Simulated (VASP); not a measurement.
Relaxed, unreconstructed slabs of Cu₃Au (L1_2). Calculation: PBE GGA, VASP's PBE PAW potentials (set 64) (plane waves; VASP 6.6.1).

Slab and bulk use different k-meshes, so the surface energy is good to a few per cent at best. The (100) slab ends in a pure Cu layer on one side and a mixed Cu–Au layer on the other, and its surface energy is the mean over the two.

Order the faces (111) [28 atoms], (100) [16 atoms] by surface energy, lowest first.

(111) [28 atoms] (1.09 J/m²), (100) [16 atoms] (1.27 J/m²)

And what are their work functions?

(111) [28 atoms] 4.94 eV, (100) [16 atoms] 4.55 eV on the Cu-terminated side and 4.89 eV on the mixed Cu–Au side.

Runs of the series that failed, ran out of time, didn't relax or are held back are left out, and each face is given by its thickest slab.

The cell is a thin slab with vacuum, built from Cu3Au (L1_2).
